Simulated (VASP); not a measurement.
# LaYN2 (P4/nmm) in VASP: single point with PBE

Aim: the single point of LaYN2 with PBE.

Everything below comes from runs of VASP 6.6.1. Logs are shortened: lines on timing, memory, paths and dates and some standing lists are left out, and cuts for length are marked.

## 1. The cell of the first run

Symmetry: P4/nmm, No. 129, tetragonal system. Conventional cell: a = 3.843 Å, b = 3.843 Å, c = 8.256 Å, α = 90.00°, β = 90.00°, γ = 90.00°. Around La (site symmetry 4mm) lie 5 N at 2.54 to 2.72 Å. Y (site symmetry -4m2) is surrounded by 4 N at 2.29 Å. N (site symmetry 4mm) is surrounded by 1 N at 1.63 Å. N (site symmetry 4mm) has 1 N at 1.63 Å as nearest neighbours.

The cell was built by a generator and needn't be a form met in nature.

## 2. Single point, PBE (species swapped into the ScCoC2 type (P4/nmm, No. 129))

INCAR reads:

```
PREC     = Accurate       # precision mode
ENCUT    = 520            # plane-wave cutoff, eV
EDIFF    = 1E-6           # SCF threshold, eV
ISMEAR   = 0              # smearing method
SIGMA    = 0.1            # smearing width, eV
LREAL    = False          # projectors in reciprocal space
LASPH    = True           # aspherical terms in the spheres
NELM     = 100            # most SCF steps
ALGO     = Normal         # electronic algorithm
ISIF     = 2              # what is computed and relaxed
LWAVE    = False          # write WAVECAR
LCHARG   = False          # write CHGCAR
GGA      = PE             # functional
NBANDS   = 42             # bands
```

KPOINTS reads:

```
Automatic mesh
0
Gamma
  4 4 2
```

POSCAR reads:

```
LaYN2
1.0
    3.8428161700      0.0000000000      0.0000000000
    0.0000000000      3.8428161700      0.0000000000
    0.0000000000      0.0000000000      8.2556602300
La Y N
2 2 4
Direct
    0.5000000000      0.0000000000      0.6543309100
    0.0000000000      0.5000000000      0.3456690900
    0.5000000000      0.5000000000      0.0000000000
    0.0000000000      0.0000000000      0.0000000000
    0.0000000000      0.5000000000      0.8501318700
    0.5000000000      0.0000000000      0.3467038900
    0.5000000000      0.0000000000      0.1498681300
    0.0000000000      0.5000000000      0.6532961100
```

Potentials or basis: VASP PAW PBE potentials, release 64 (La, Y_sv, N).

The run is started by

```console
$ cat potpaw_PBE.64/La/POTCAR potpaw_PBE.64/Y_sv/POTCAR potpaw_PBE.64/N/POTCAR > POTCAR
$ mpirun -np 1 vasp_std > vasp.out
```

OUTCAR:

```text
PREC = Accurate
   ENCUT = 520
   EDIFF = 1E-6
   ISMEAR = 0
   LREAL = False
   LASPH = True
   NELM = 100
   ISIF = 2
   GGA = PE

 ion  position               nearest neighbor table
   1  0.500  0.000  0.654-   6 2.54   8 2.72   8 2.72   8 2.72   8 2.72   3 3.44   4 3.44   4 3.44
                             3 3.44
   2  0.000  0.500  0.346-   8 2.54   6 2.72   6 2.72   6 2.72   6 2.72   3 3.44   3 3.44   4 3.44
                             4 3.44
   3  0.500  0.500  0.000-   5 2.29   7 2.29   7 2.29   5 2.29   4 2.72   4 2.72   4 2.72   4 2.72
                             2 3.44   1 3.44   2 3.44   1 3.44
   4  0.000  0.000  0.000-   5 2.29   7 2.29   5 2.29   7 2.29   3 2.72   3 2.72   3 2.72   3 2.72
                             1 3.44   2 3.44   2 3.44   1 3.44
   5  0.000  0.500  0.850-   8 1.63   4 2.29   3 2.29   4 2.29   3 2.29
   6  0.500  0.000  0.347-   7 1.63   1 2.54   2 2.72   2 2.72   2 2.72   2 2.72
   7  0.500  0.000  0.150-   6 1.63   4 2.29   3 2.29   3 2.29   4 2.29
   8  0.000  0.500  0.653-   5 1.63   2 2.54   1 2.72   1 2.72   1 2.72   1 2.72

  LATTYP: Found a simple tetragonal cell.
 ALAT       =     3.8428161700
 C/A-ratio  =     2.1483359767

  Lattice vectors:

 A1 = (   3.8428161700,   0.0000000000,   0.0000000000)
 A2 = (   0.0000000000,   3.8428161700,   0.0000000000)
 A3 = (   0.0000000000,   0.0000000000,   8.2556602300)

Analysis of symmetry for initial positions (statically):
=====================================================================
 Subroutine PRICEL returns:
 Original cell was already a primitive cell.

 Routine SETGRP: Setting up the symmetry group for a
 simple tetragonal supercell.

 Subroutine GETGRP returns: Found 16 space group operations
 (whereof  8 operations were pure point group operations)
 out of a pool of 16 trial point group operations.

The static configuration has the point symmetry D_2d.
 The point group associated with its full space group is D_4h.

Analysis of symmetry for dynamics (positions and initial velocities):
=====================================================================
 Subroutine PRICEL returns:
 Original cell was already a primitive cell.

 Routine SETGRP: Setting up the symmetry group for a
 simple tetragonal supercell.

 Subroutine GETGRP returns: Found 16 space group operations
 (whereof  8 operations were pure point group operations)
 out of a pool of 16 trial point group operations.

The dynamic configuration has the point symmetry D_2d.
 The point group associated with its full space group is D_4h.
[... 104 lines left out ...]
   ISIF   =      2    stress and relaxation
   ISYM   =      2    0-nonsym 1-usesym 2-fastsym
   POTIM  = 0.5000    time-step for ionic-motion
   TEBEG  =    0.0;   TEEND  =   0.0 temperature during run
   PSTRESS=    0.0 pullay stress
   NELECT =      64.0000    total number of electrons
   NUPDOWN=      -1.0000    fix difference up-down
   EMIN   =  10.00;   EMAX   =-10.00  energy-range for DOS
   EFERMI =   0.00;   METHOD = LEGACY
   ISMEAR =     0;   SIGMA  =   0.10  broadening in eV -4-tet -1-fermi 0-gaus
   EFERMI_NEDOS =   21; number of points for ismear=-14 and -15
   IALGO  =     38    algorithm
   IMIX   =      4    mixing-type and parameters
     AMIX     =   0.40;   BMIX     =  1.00
     AMIX_MAG =   1.60;   BMIX_MAG =  1.00
  volume/ion in A,a.u.               =      15.24       102.84
  Fermi-wavevector in a.u.,A,eV,Ry     =   1.320640  2.495648 23.729789  1.744090
  Thomas-Fermi vector in A             =   2.450452
   LORBIT       =      0    0 simple, 1 ext, 2 COOP (PROOUT), +10 PAW based schemes
   GGA     = PE    functional components
   LHFCALC =     F    Hartree Fock is set to
   AEXX    =    0.0000 exact exchange contribution
   IVDW    =     0    specifies the selected vdW correction
   LEPSILON=     F    determine dielectric tensor
   LRPA    =     F    only Hartree local field effects (RPA)
 non-spin polarized calculation
 Gauss-broadening in eV      SIGMA  =   0.10
  energy-cutoff  :      520.00
  volume of cell :      121.91
 maximum number of plane-waves:      3308
 NGX is ok and might be reduce to    30
   NGX = 15   NGY = 15   NGZ = 31

 number of electron      64.0000003 magnetization

 Free energy of the ion-electron system (eV)
  ---------------------------------------------------
  ext. energy  EPLUGINS =         0.00000000
  ---------------------------------------------------
  free energy    TOTEN  =       -57.10825912 eV

  energy without entropy =      -57.06399294  energy(sigma->0) =      -57.08612603

 E-fermi :   8.7629     XC(G=0): -11.3327

 val. band max:        8.7452735051   @ k =   0.2500   0.0000   0.0000
 cond. band min:       8.8023255076   @ k =   0.5000   0.0000   0.0000
 fundamental gap:      0.0570520025
 Fermi energy:         8.7628649444

 k-point     1 :       0.0000    0.0000    0.0000
  band No.  band energies     occupation
      1     -33.4023      2.00000
      2     -32.4394      2.00000
      3     -24.0058      2.00000
      4     -23.8488      2.00000
      5     -14.4820      2.00000
      6     -14.4820      2.00000
[... 529 lines left out ...]
     41      11.0468      0.00000
     42      11.0562      0.00000

------------------------ aborting loop because EDIFF is reached ----------------------------------------

  FORCE on cell =-STRESS in cart. coord.  units (eV):
  Direction    XX          YY          ZZ          XY          YZ          ZX
  --------------------------------------------------------------------------------------
  -------------------------------------------------------------------------------------
  Total       12.7500838     12.7500838     10.8306890      0.0000000      0.0000000      0.0000000
  in kB      167.5608640    167.5608640    142.3362892      0.0000000      0.0000000      0.0000000
  external PRESSURE =     159.1526724 kB  Pullay stress =       0.0000000 kB

 VOLUME and BASIS-vectors are now :
 -----------------------------------------------------------------------------
  energy-cutoff  :      520.00
  volume of cell :      121.91
      direct lattice vectors                 reciprocal lattice vectors
     3.842816170  0.000000000  0.000000000     0.260225823  0.000000000  0.000000000
     0.000000000  3.842816170  0.000000000     0.000000000  0.260225823  0.000000000
     0.000000000  0.000000000  8.255660230     0.000000000  0.000000000  0.121129016

 POSITION                                       TOTAL-FORCE (eV/Angst)
 -----------------------------------------------------------------------------------
      1.92141      0.00000      5.40193         0.000000      0.000000     -1.193063
      0.00000      1.92141      2.85373        -0.000000     -0.000000      1.193063
      1.92141      1.92141      0.00000         0.000000     -0.000000      0.000000
      0.00000      0.00000      0.00000        -0.000000      0.000000      0.000000
      0.00000      1.92141      7.01840        -0.000000      0.000000     -3.382384
      1.92141      0.00000      2.86227        -0.000000     -0.000000      0.406519
      1.92141      0.00000      1.23726        -0.000000     -0.000000      3.382384
      0.00000      1.92141      5.39339        -0.000000     -0.000000     -0.406519
 -----------------------------------------------------------------------------------
    total drift:                                0.000000      0.000000      0.000000

  FREE ENERGIE OF THE ION-ELECTRON SYSTEM (eV)
  ---------------------------------------------------
  free  energy   TOTEN  =       -57.1082591230 eV

  energy  without entropy=      -57.0639929409  energy(sigma->0) =      -57.08612603
```

Run time: 91 s. Hardware: 1 thread of Intel Xeon Platinum 8488C (Sapphire Rapids), shared host; peak memory 0.27 GiB.

Results:

| Quantity | Value |
| --- | --- |
| Free energy | -57.1083 eV |
| Pressure | 15.9 GPa |
| Largest force | 3.382 eV/Å |
| Band gap on the k mesh | none (metal or under the smearing width) |

Forces in eV/Å, atoms in the order of the input:
```
La   0.000  0.000 -1.193
La   0.000  0.000  1.193
Y    0.000  0.000  0.000
Y    0.000  0.000  0.000
N    0.000  0.000 -3.382
N    0.000  0.000  0.407
N    0.000  0.000  3.382
N    0.000  0.000 -0.407
```

Stress tensor (GPa, compression positive):
```
16.76  0.00  0.00
 0.00 16.76  0.00
 0.00  0.00 14.23
```

Caveat: the k mesh is coarse (spacing up to 0.41 Å⁻¹), so the values aren't converged; so large a pressure means that the cell lies far from this level's equilibrium, or that cutoff or potentials fall short; forces of over 1 eV/Å show positions far from the minimum, so gaps and moduli don't describe the material at rest. The run has no spin-orbit coupling, so splittings on La are missing.
